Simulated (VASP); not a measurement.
All values below come from PBE GGA, VASP's PBE PAW potentials (set 64) (plane waves; VASP).

VASP ran on this input.

File KPOINTS:
```
Automatic
0
G
 15 15 15
0 0 0
```

### POSCAR
```
Pd
1
    0.0000000000     1.9198850000     1.9338420000
    1.9153160000     0.0000000000     1.9338420000
    1.9153160000     1.9198850000     0.0000000000
Pd
1
Direct
  0.0000000000   0.0000000000   0.0000000000
```

**INCAR**
```
SYSTEM = Pd
PREC = Accurate
ENCUT = 250
EDIFF = 1E-6
NELM = 100
ALGO = Normal
LREAL = .FALSE.
LASPH = .TRUE.
ISMEAR = 1
SIGMA = 0.1
GGA = PE
LMAXMIX = 4
LWAVE = .FALSE.
LCHARG = .FALSE.
ISIF = 2
```

POTCAR, in this order: Pd (PBE.64 set). Program: vasp_std.

At this cut-off the stress carries a Pulay error, which pulls relaxed volumes low.

Task: Estimate the energy per atom (σ→0), pressure, band gap (on the k-mesh).

Result: 
The energy per atom (σ→0) comes out as -5.174 eV/atom and the band gap (on the k-mesh) comes out as none (metal, semimetal or under 0.01 eV). The pressure is 10.64 GPa.

**OSZICAR**
```
...
DAV:   5    -0.546174951242E+01   -0.51289E-05   -0.51279E-05 10785   0.527E-02    0.838E+00
DAV:   6    -0.519280677683E+01    0.26894E+00   -0.11268E+00  9447   0.984E+00    0.405E+00
DAV:   7    -0.517767408230E+01    0.15133E-01   -0.17888E-02 10445   0.111E+00    0.200E+00
DAV:   8    -0.517340359755E+01    0.42705E-02   -0.11743E-03  9989   0.287E-01    0.828E-02
DAV:   9    -0.517340583425E+01   -0.22367E-05   -0.11617E-05 10352   0.344E-02    0.123E-02
DAV:  10    -0.517340995544E+01   -0.41212E-05   -0.14179E-06 10181   0.874E-03    0.277E-03
DAV:  11    -0.517340991786E+01    0.37586E-07   -0.34527E-08  4824   0.169E-03
   1 F= -.51734099E+01 E0= -.51737067E+01  d E =0.890292E-03
```

The compound is Pd in the fcc structure. The cell was not relaxed at this level and is slightly strained, from cubic to face-centred orthorhombic. The run is one of a series of settings (ENCUT = 250 against the base run), some of them coarse on purpose.
